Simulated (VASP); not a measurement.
VASP runs on GaN (wurtzite) share one base input (PBEsol GGA, plane waves, VASP's PBE PAW potentials (set 64)) and change the settings named in each case.

POSCAR:
```
GaN
1
    1.5950000000    -2.7626210000     0.0000000000
    1.5950000000     2.7626210000     0.0000000000
    0.0000000000     0.0000000000     5.1900000000
Ga N
2 2
Direct
  0.6666670000   0.3333330000   0.5000000000
  0.3333330000   0.6666670000   0.0000000000
  0.6666670000   0.3333330000   0.8770000000
  0.3333330000   0.6666670000   0.3770000000
```

KPOINTS:
```
Automatic mesh
0
Gamma
7 7 4
0 0 0
```

**INCAR**
```
PREC  =  Accurate
ALGO  =  Normal
ENCUT  =  700
EDIFF  =  1E-7   # SCF stop (eV)
SIGMA  =  0.05
LCHARG  =  .FALSE.
SYSTEM  =  GaN
ISMEAR  =  0   # Gaussian
LASPH  =  .TRUE.   # aspherical one-centre terms
LMAXMIX  =  4   # l cut-off of mixed one-centre charges
LREAL  =  .FALSE.   # projection in real space or not
LWAVE  =  .FALSE.
GGA  =  PS   # PBEsol
ISIF  =  2
NELM  =  100   # most electronic steps
```

POTCAR, in this order: Ga_d N (PBE.64 set). Program: vasp_std.

```
change                                       P (GPa)  electronic steps
-------------------------------------------  -------  ----------------
base run                                       -1.40                16
LOPTICS = .TRUE., NBANDS = 19, NEDOS = 601     -1.39                16
LOPTICS = .TRUE., NBANDS = 20, NEDOS = 601     -1.39                16
LOPTICS = .TRUE., NBANDS = 22, NEDOS = 601     -1.40                16
LOPTICS = .TRUE., NBANDS = 26, NEDOS = 601     -1.39                19
LOPTICS = .TRUE., NBANDS = 34, NEDOS = 601     -1.36                15
LOPTICS = .TRUE., NBANDS = 50, NEDOS = 601     -1.39                14
LOPTICS = .TRUE., NBANDS = 82, NEDOS = 601     -1.39                14
LOPTICS = .TRUE., NBANDS = 146, NEDOS = 601    -1.41                14
```

The compound is GaN in the wurtzite structure. The cell was not relaxed at this level. Added empty bands don't change the ground-state pressure of a gapped crystal, so the scatter of a few hundredths of a GPa between rows is numerical noise, not an effect of NBANDS or LOPTICS.
